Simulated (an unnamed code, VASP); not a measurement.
# TaN (TaN strained to the junction's net) in two plane-wave programs

Aim: how closely do two programs agree when they are given the same cell, functional and k mesh? The cell is generated by rule, not measured, and may not be a known phase. The structure shown is the end of the unnamed-code relaxation below.

Calculated with the unnamed code; plane waves, with VASP 6.6.1 beside it; PBE.

## 1. Set-up

It takes space group R-3m (No. 166, trigonal). The conventional cell has a = 3.168 Å, b = 3.168 Å, c = 7.509 Å, α = 90.00°, β = 90.00°, γ = 120.00°. Ta has 6 N at 2.22 Å nearest. N has 6 Ta at 2.22 Å nearest. Farther neighbours and most contacts between anions are not listed.

Structure file:

```cif
data_structure
_symmetry_space_group_name_H-M 'R-3m:H'
_symmetry_Int_Tables_number 166
_cell_length_a 3.1680
_cell_length_b 3.1680
_cell_length_c 7.5087
_cell_angle_alpha 90.000
_cell_angle_beta 90.000
_cell_angle_gamma 120.000
_cell_volume 65.26
loop_
_atom_site_label
_atom_site_type_symbol
_atom_site_symmetry_multiplicity
_atom_site_Wyckoff_symbol
_atom_site_fract_x
_atom_site_fract_y
_atom_site_fract_z
_atom_site_occupancy
Ta1 Ta 3 a 0.00000 0.00000 0.00000 1
N1 N 3 b 0.33333 0.66667 0.16667 1
```

## 2. The unnamed code: relaxation, PBE

The unnamed code runs on its default PAW (the set named soft_2) files.

This run makes the geometry at which the two programs are then compared.

input.yaml

```yaml
crystal:
  lattice:
    - [3.168, 0.0, 0.0]
    - [-1.584, 2.7435684792, 0.0]
    - [0.0, 0.0, 7.5826413145]
  atoms:
    - { symbol: Ta, position: [0.0, 0.0, 0.0] }
    - { symbol: "N", position: [0.3333333333, 0.6666666667, 0.1666666667] }
    - { symbol: Ta, position: [0.6666666667, 0.3333333333, 0.3333333333] }
    - { symbol: "N", position: [0.0, 0.0, 0.5] }
    - { symbol: Ta, position: [0.3333333333, 0.6666666667, 0.6666666667] }
    - { symbol: "N", position: [0.6666666667, 0.3333333333, 0.8333333333] }
kpoints:
  mp_grid: { grid: [12, 12, 4] }
scf:
  occupations: { method: fermi_dirac, width: 0.1 }
  max_iter: 150
hamiltonian:
  xc: pbe
relax:
  f_tol: 0.01
  max_steps: 40
  cell: { fix: [a, b, angles] }
```

The run is started by

```sh
$ dft run input.yaml --threads 4 --pin off --max-ram 12288MiB --backend cpu --events-out ev --progress --plain --runs-dir out
```

Numbers of over 12 decimals in the logs are rounded to 6 here.

The program printed:

```text
Engine: dft, x86_64-unknown-linux-gnu
Pseudopotentials: kind: paw
Pseudopotential: Ta, paw, valence charge 13, recommended cutoff 420 eV (normal), Ta.paw
Pseudopotential: N, paw, valence charge 5, recommended cutoff 420 eV (normal), N.paw
Functional definition: PBE
  parameter kappa = 0.804
  parameter beta = 0.066725
  exchange = pbe_x(kappa = kappa, mu = beta*pi^2/3)
  correlation = pbe_c(beta = beta)
Crystal: 6 atoms, lattice volume = 65.905 Å³
Basis set: ecut = 420 eV, 1273 PW (Γ), exchange–correlation on 48×48×108 points (8 copies of the dense FFT grid, shifted against one another)
Bands: 33, of which v1, the nominal top of the filled ones, is band 27 counted from 1 (26 counted from 0)
Symmetry: 36 space group operations
Space group: R-3m (ITA 166), of the structure as read, at distance tolerance 4.0e-5 Å
k-points: 69 of 576
Non-local potential: Ta, projectors of the file, l = 0: 3, l = 1: 2, l = 2: 2, l = 3: 1
Non-local potential: N, projectors of the file, l = 0: 2, l = 1: 2, l = 2: 1
PAW form: soft (Blöchl's): semilocal exchange-correlation on the pseudo side does not see the compensation charge
PAW one-centre angular grid: Ta, 590 points (default); XC on 64 Gauss nodes
PAW one-centre angular grid: N, 110 points (default); XC on 64 Gauss nodes
Initial density: superposition of atomic densities (neutral atoms: chi_scale 0, normalization atom), corrected by the library's trained network
Initial wavefunctions: pseudopotential atomic-orbital guess
Functional: x = pbe(κ = 0.804, μ = 0.219515), c = pbe(β = 0.066725)
SCF iter   1: F=—  HF=-30953.766556 eV  |F-HF|=—  |Δ(HF+E_count)|=         —  Δρ=1.80e-3  dr2=7.10e-4  ethr=1.77e-3  ⟨swp⟩=5.4  Hψ=20060  notcnv=0  defer=16
automatic band count: the SCF goes on with 39 bands, as 33 were too few: the levels above may hold too much charge
preconditioner: auto → Kerker (q_TF=auto, 2.639 Å⁻¹)  [metal: Δε(μ)=0.025 eV  Ē_g=10.707 eV  σ=0.100 eV  W_gap=0.06  n_scr=24 (ndim 8)  ℏωp=25.1 eV  f_vac=0.000  D(μ)=2.44/eV (n_scr^D=24)]
SCF iter   2: F=—  HF=-30953.766628 eV  |F-HF|=—  |Δ(HF+E_count)|=   7.14e-5  Δρ=1.06e-3  dr2=2.66e-4  ethr=1.31e-6  ⟨swp⟩=2.0  Hψ=5127  notcnv=0  defer=14
SCF iter   3: F=—  HF=-30953.766982 eV  |F-HF|=—  |Δ(HF+E_count)|=   3.54e-4  Δρ=1.67e-4  dr2=1.52e-5  ethr=4.93e-7  ⟨swp⟩=2.0  Hψ=3457  notcnv=0  defer=14
SCF iter   4: F=—  HF=-30953.767022 eV  |F-HF|=—  |Δ(HF+E_count)|=   4.01e-5  Δρ=7.23e-5  dr2=2.09e-6  ethr=2.82e-8  ⟨swp⟩=2.7  Hψ=3677  notcnv=0  defer=14
iter 5 did not close the SCF: its close was put off for the readings that it lacked (scf_convergence_deferred on its scf_iter line)
SCF iter   5: F=-30953.767022 eV  HF=-30953.767022 eV  |F-HF|=1.15e-8  |Δ(HF+E_count)|=   5.82e-7  Δρ=9.01e-6  dr2=2.81e-8  ethr=3.87e-9  ⟨swp⟩=3.0  Hψ=4910  notcnv=0  defer=14
SCF iter   6: F=-30953.767022 eV  HF=-30953.767022 eV  |F-HF|=2.44e-10  |Δ(HF+E_count)|=   1.51e-8  Δρ=1.14e-6  dr2=4.18e-10  ethr=5.20e-11  ⟨swp⟩=2.1  Hψ=8080  notcnv=0
SCF 1 converged in 6 iterations: F = -30953.767022 eV  dr2 = 4.18e-10
  greatest PAW one-centre occupation: 0.999 electrons in one spin orbital (limit 2), on the Ta atom at site 4 (counted from 0), in its partial waves of l = 0
relax step   1: F+E_penalty+E_count = -30953.76702247 eV  Δ(F+E_penalty+E_count) = +0.000e0 eV  max|allowed force component| = 5.528e-27 eV/Å  Δτ_max = 0.0000 Å  P = -6.042 GPa  Ω = 65.905 Å³  fix = [a, b, alpha, beta, gamma]  reactions: a -6.961, b -6.961 GPa  (6 SCF iters, dr2 threshold 1.00e-7 eV, accepted)
[...]
relax step   5: F+E_penalty+E_count = -30953.77549785 eV  Δ(F+E_penalty+E_count) = +1.805e-3 eV  max|allowed force component| = 3.058e-28 eV/Å  Δτ_max = 0.0000 Å  P = -3.043 GPa  Ω = 65.274 Å³  fix = [a, b, alpha, beta, gamma]  reactions: a -4.525, b -4.525 GPa  stress off target by 7.98e-2 GPa on what of the cell is left free  SCF on the basis re-selected at this cell (its energy is not comparable with the rows above)  (8 SCF iters)
[...]
relax step   6: F+E_penalty+E_count = -30953.77553625 eV  Δ(F+E_penalty+E_count) = -3.840e-5 eV  max|allowed force component| = 3.206e-27 eV/Å  Δτ_max = 0.0000 Å  P = -2.986 GPa  Ω = 65.263 Å³  energy of the carried Pulay correction = +3.550e-5 eV  fix = [a, b, alpha, beta, gamma]  reactions: a -4.479, b -4.479 GPa  (6 SCF iters, dr2 threshold 1.59e-8 eV, accepted)
[...]
relax step   7: F+E_penalty+E_count = -30953.77550583 eV  Δ(F+E_penalty+E_count) = +3.042e-5 eV  max|allowed force component| = 1.805e-27 eV/Å  Δτ_max = 0.0000 Å  P = -2.986 GPa  Ω = 65.263 Å³  fix = [a, b, alpha, beta, gamma]  reactions: a -4.479, b -4.479 GPa  stress off target by 1.09e-3 GPa on what of the cell is left free  SCF on the basis re-selected at this cell (its energy is not comparable with the rows above)  (7 SCF iters)
basis re-selected at this cell: Δ(F+E_penalty+E_count) = +3.042e-5 eV, ΔP = -0.000 GPa vs the last step (what re-selecting the basis moved, of the pressure what is left beyond the Pulay correction that the steps carried, after the strain that the cell walked since its last selection, with what the two solves' SCF thresholds leave and, on support functions, any second-order correction that the steps lacked; it is no m [...]
SCF converged after 7 iterations
Free energy (F): -30953.775506 eV
Harris-Foulkes:  -30953.775506 eV  (|F-HF|=3.64e-12)
Internal energy: -30953.694678 eV  (E = F + TS)
E sigma→0 (E₀):  -30953.735092 eV
Entropy (-TS):   -0.080828 eV (-13.471 meV/atom)
Fermi energy:    21.171389 eV
--- Per-component energies (eV) ---
  E_band       = -158.282580
  E_kinetic    = 1499.085851
  E_local      = -1795.736005  (includes V_loc(G=0)·N_el)
  E_nonlocal   = 179.065950
  E_hartree    = 601.528526
  E_xc         = -839.225815
  E_vxc        = -846.409045  (∫ρ·V_xc dr)
  E_paw        = -25572.334850  (= ΣΔE_a)
  E_vpaw       = -397.346990  (= ΣTr[D̂ρ^β])
  E_aug_tail   = 0.000606  (compensation charges beyond the density's cutoff)
  E_ewald      = -5026.078940
  E_smearing   = -0.080828  (= −TS)
  E_closure    = 0.000000  (closes the sum)
  Σ components = -30953.775506   (vs F -30953.775506, Δ=0.00e0)
--- Forces (eV/Å), atoms counted from 1 ---
  atom   1  Ta     0.00000000     0.00000000     0.00000000
  atom   2  N      0.00000000     0.00000000     0.00000000
  atom   3  Ta     0.00000000     0.00000000     0.00000000
  atom   4  N     -0.00000000    -0.00000000     0.00000000
  atom   5  Ta     0.00000000     0.00000000     0.00000000
  atom   6  N      0.00000000    -0.00000000    -0.00000000
  max |Σ_I F_I| component: 2.21e-27 eV/Å
--- Stress (GPa, compression-positive) ---
       -4.478925       0.000000      -0.000000
        0.000000      -4.478925       0.000000
       -0.000000       0.000000      -0.001088
  P = ⅓ Tr σ = -2.9863 GPa (-29.863 kbar)
--- Relaxed structure (5 steps of the walk, 5 accepted, 2 SCFs on fresh bases) ---
  F+E_penalty+E_count = -30953.77550583 eV   max|allowed force component| = 1.805e-27 eV/Å   (the final SCF, on the basis selected at the relaxed cell)
  cell:  # Å, volume = 65.2628 Å³
    - [3.168000, 0, 0]
    - [-1.584000, 2.743568, 0]
    - [0, 0, 7.508705]
  atoms:
    - { symbol: Ta, position: [0, 0, 0] }
    - { symbol: N, position: [0.333333, 0.666667, 0.166667] }
    - { symbol: Ta, position: [0.666667, 0.333333, 0.333333] }
    - { symbol: N, position: [0, 0, 0.5] }
    - { symbol: Ta, position: [0.333333, 0.666667, 0.666667] }
    - { symbol: N, position: [0.666667, 0.333333, 0.833333] }
```

Wall time 7.5 s (4 threads of Intel Xeon Platinum 8488C (Sapphire Rapids), shared host); peak memory 0.55 GiB.

In the SCF lines HF is the Harris–Foulkes energy and dr2 the Hartree energy of the density residual, in eV; the loop may stop once dr2 is under the threshold and the program's other checks hold. Hψ counts applications of the Hamiltonian.

## 3. VASP: single point, PBE

The same cell, functional, mesh and smearing now go to VASP, with its own data sets.

Lines of VASP's logs that name or quote its potential files are left out.

INCAR

```
SYSTEM = TaN
PREC = Accurate
ENCUT = 600
EDIFF = 1E-06
NELM = 120
ISMEAR = -1
SIGMA = 0.1
LREAL = .FALSE.
ALGO = Normal
GGA = PE
NBANDS = 30
LASPH = .TRUE.
LORBIT = 11
LWAVE = .FALSE.
LCHARG = .FALSE.
ISIF = 2
GGA_COMPAT = .FALSE.
KPAR = 2
```

POSCAR

```
TaN
1.0
    3.1680000000      0.0000000000      0.0000000000
   -1.5840000000      2.7435684792      0.0000000000
    0.0000000000      0.0000000000      7.5087045762
Ta N
3 3
Direct
    0.0000000000      0.0000000000      0.0000000000
    0.6666666667      0.3333333333      0.3333333333
    0.3333333333      0.6666666667      0.6666666667
    0.3333333333      0.6666666667      0.1666666667
    0.0000000000      0.0000000000      0.5000000000
    0.6666666667      0.3333333333      0.8333333333
```

KPOINTS

```
Automatic mesh
0
Gamma
12 12 4
0 0 0
```

Potentials, in the order of the species: Ta_pv and N (PBE family, release 64).

The run is started by

```sh
$ mpirun -np 2 vasp_std
```

The program printed:

```text
[banner, memory and clock lines left out]
running    2 mpi-ranks, on    1 nodes
 distrk:  each k-point on    1 cores,    2 groups
 distr:  one band on    1 cores,    1 groups

 POSCAR found type information on POSCAR TaN
 POSCAR found :  2 types and       6 ions
 LDA part: xc-table for (Slater+PW92), standard interpolation
 POSCAR, INCAR and KPOINTS ok, starting setup
 FFT: planning ... GRIDC
 FFT: planning ... GRID_SOFT
 FFT: planning ... GRID
 WAVECAR not read
 entering main loop
       N       E                     dE             d eps       ncg     rms          rms(c)
DAV:   1     0.477576933913E+03    0.47758E+03   -0.28813E+04  4140   0.188E+03
DAV:   2    -0.420817320396E+02   -0.51966E+03   -0.50358E+03  4702   0.518E+02
DAV:   3    -0.738130232572E+02   -0.31731E+02   -0.30854E+02  5242   0.120E+02
DAV:   4    -0.745877488293E+02   -0.77473E+00   -0.75467E+00  5336   0.165E+01
DAV:   5    -0.746097520689E+02   -0.22003E-01   -0.21862E-01  5368   0.195E+00    0.397E+01
DAV:   6    -0.658030335603E+02    0.88067E+01   -0.53114E+01  5234   0.405E+01    0.176E+01
DAV:   7    -0.655760585747E+02    0.22697E+00   -0.25089E+00  4954   0.897E+00    0.915E+00
DAV:   8    -0.655248061322E+02    0.51252E-01   -0.27683E-01  4996   0.357E+00    0.795E-01
DAV:   9    -0.655135233595E+02    0.11283E-01   -0.61312E-02  5140   0.117E+00    0.225E-01
DAV:  10    -0.655135940202E+02   -0.70661E-04   -0.51540E-03  5320   0.535E-01    0.106E-01
DAV:  11    -0.655133508960E+02    0.24312E-03   -0.84104E-04  5224   0.167E-01    0.255E-02
DAV:  12    -0.655133472207E+02    0.36753E-05   -0.10398E-04  5430   0.561E-02    0.490E-03
DAV:  13    -0.655133468292E+02    0.39146E-06   -0.19228E-06  3800   0.900E-03
   1 F= -.65513347E+02 E0= -.65472801E+02  d E =-.810907E-01
```

Parts of OUTCAR (step 3):

```text
ion  position               nearest neighbor table
   1  0.000  0.000  0.000-   4 2.22   6 2.22   6 2.22   4 2.22   6 2.22   4 2.22   2 3.10   3 3.10
                             3 3.10   2 3.10   2 3.10   3 3.10
   2  0.667  0.333  0.333-   4 2.22   4 2.22   5 2.22   4 2.22   5 2.22   5 2.22   1 3.10   1 3.10
                             1 3.10   3 3.10   3 3.10   3 3.10
   3  0.333  0.667  0.667-   6 2.22   6 2.22   5 2.22   6 2.22   5 2.22   5 2.22   1 3.10   1 3.10
                             1 3.10   2 3.10   2 3.10   2 3.10
   4  0.333  0.667  0.167-   2 2.22   2 2.22   1 2.22   2 2.22   1 2.22   1 2.22
   5  0.000  0.000  0.500-   2 2.22   3 2.22   2 2.22   3 2.22   2 2.22   3 2.22
   6  0.667  0.333  0.833-   3 2.22   3 2.22   1 2.22   3 2.22   1 2.22   1 2.22

  LATTYP: Found a hexagonal cell.
 ALAT       =     3.1680000000
 C/A-ratio  =     2.3701718991

 Subroutine GETGRP returns: Found 12 space group operations
 (whereof 12 operations were pure point group operations)

The static configuration has the point symmetry D_3d.

 Found     69 irreducible k-points:

   k-points           NKPTS =     69   k-points in BZ     NKDIM =     69   number of bands    NBANDS=     30

   dimension x,y,z NGX =    28 NGY =   28 NGZ =   60
   dimension x,y,z NGXF=    56 NGYF=   56 NGZF=  120

   ENCUT  =  600.0 eV  44.10 Ry    6.64 a.u.   6.33  6.33 15.00*2*pi/ulx,y,z

   NELECT =      48.0000    total number of electrons

 k-points in reciprocal lattice and weights: Automatic mesh
   0.00000000  0.00000000  0.00000000       0.002
   0.08333333  0.00000000  0.00000000       0.010
   0.16666667  0.00000000  0.00000000       0.010
   0.25000000 -0.00000000  0.00000000       0.010
   0.33333333  0.00000000  0.00000000       0.010
   0.41666667  0.00000000  0.00000000       0.010
   0.50000000 -0.00000000  0.00000000       0.005
   0.08333333  0.08333333  0.00000000       0.010
   0.16666667  0.08333333  0.00000000       0.021
[...]
0.33333333  0.25000000  0.50000000       0.021
   0.33333333  0.33333333  0.50000000       0.003

 average (electrostatic) potential at core
       1 -35.1451       2 -35.1451       3 -35.1451       4 -61.4586       5 -61.4586
       6 -61.4586

 E-fermi :   9.2794

 k-point     1 :       0.0000    0.0000    0.0000
  band No.  band energies     occupation
    ...
     24       7.5631      2.00000
     25       9.2910      0.94192
     26       9.2910      0.94192
     27       9.3627      0.60577
     28       9.3627      0.60577
     29       9.9081      0.00371
     30       9.9081      0.00371

 k-point     2 :       0.0833    0.0000    0.0000
  band No.  band energies     occupation
    ...
     22       7.2512      2.00000
     23       7.4596      2.00000
     24       7.8537      2.00000
     25       8.3946      1.99971
     26       9.0290      1.84877
     27       9.4847      0.22735
     28       9.6854      0.03391
     29      10.0688      0.00075
     30      10.4218      0.00002

 k-point     3 :       0.1667    0.0000    0.0000
  band No.  band energies     occupation
    ...
     23       7.3792      2.00000
     24       8.2194      1.99995
     25       8.5384      1.99879
     26       9.2481      1.15496
     27       9.3646      0.59790
     28      10.5318      0.00001
     29      11.1772      0.00000
     30      11.3140      0.00000

  Total       -1.5671185     -1.5671185      0.2523009      0.0000000      0.0000000      0.0000000
  in kB      -38.4721465    -38.4721465      6.1938878      0.0000000      0.0000000      0.0000000
  external PRESSURE =     -23.5834684 kB  Pullay stress =       0.0000000 kB

  energy-cutoff  :      600.00
  volume of cell :       65.26
      direct lattice vectors                 reciprocal lattice vectors
     3.168000000  0.000000000  0.000000000     0.315656566  0.182244403  0.000000000
    -1.584000000  2.743568479  0.000000000     0.000000000  0.364488806  0.000000000
     0.000000000  0.000000000  7.508704576     0.000000000  0.000000000  0.133178765

 POSITION                                       TOTAL-FORCE (eV/Angst)
 -----------------------------------------------------------------------------------
      0.00000      0.00000      0.00000        -0.000000      0.000000     -0.000000
      1.58400      0.91452      2.50290        -0.000000     -0.000000      0.000000
     -0.00000      1.82905      5.00580        -0.000000      0.000000     -0.000000
     -0.00000      1.82905      1.25145         0.000000      0.000000     -0.000000
      0.00000      0.00000      3.75435        -0.000000      0.000000     -0.000000
      1.58400      0.91452      6.25725         0.000000     -0.000000     -0.000000
 -----------------------------------------------------------------------------------
    total drift:                               -0.000000      0.000000      0.000000

  FREE ENERGIE OF THE ION-ELECTRON SYSTEM (eV)
  ---------------------------------------------------
  free  energy   TOTEN  =       -65.5133468292 eV

  energy  without entropy=      -65.4322561232  energy(sigma->0) =      -65.47280148

 total charge
# of ion       s       p       d       tot
------------------------------------------
    1        0.268   6.208   2.417   8.894
    2        0.268   6.208   2.417   8.894
    3        0.268   6.208   2.417   8.894
    4        1.225   2.515   0.000   3.740
    5        1.225   2.515   0.000   3.740
    6        1.225   2.515   0.000   3.740
--------------------------------------------------
tot          4.481  26.170   7.250  37.901

[... 3 further parts left out ...]
```

The run ends at a pressure of -2.36 GPa.

## 4. Differences

Known differences besides the potentials themselves: the data sets hold 54 valence electrons in the unnamed code (on its default PAW (the set named soft_2) files) and 48 in VASP; the cutoff is 420 eV in the unnamed code and 600 eV in VASP; the unnamed code's pressure holds a Pulay correction, VASP's none. Total energies have different zeros and are not compared.

The two programs side by side:

```csv
quantity,unnamed code,VASP,difference
pressure (GPa),-2.99,-2.36,-0.63
```

## 5. Outcome

| Property | Result |
| --- | --- |
| difference in pressure (single point, PBE) | -0.63 GPa |

**Reading.** The difference in pressure is -0.63 GPa (single point, PBE), within the 1 GPa picked in this series as the mark of a large difference. The data sets hold unlike numbers of valence electrons (54 in the unnamed code and 48 in VASP), so part of the differences may come from the potentials. Such differences can come from data sets, numerical settings and the points named under the comparisons, not from the functional's error against experiment.

[Lines on the potential files, build, host, timing and source positions are cut from VASP's logs without a mark.]

[Logs are printed without paths, hosts, clocks, repeated set-up lines and the standing remarks that a program may print on its own settings, such as how far it seeks lower states.]

[Hosts, paths, dates, database ids (printed as entryN), source tags and the programs' standing remarks are cut or masked in the printed files.]

[VASP runs that did not converge can be left out without a line of their own.]
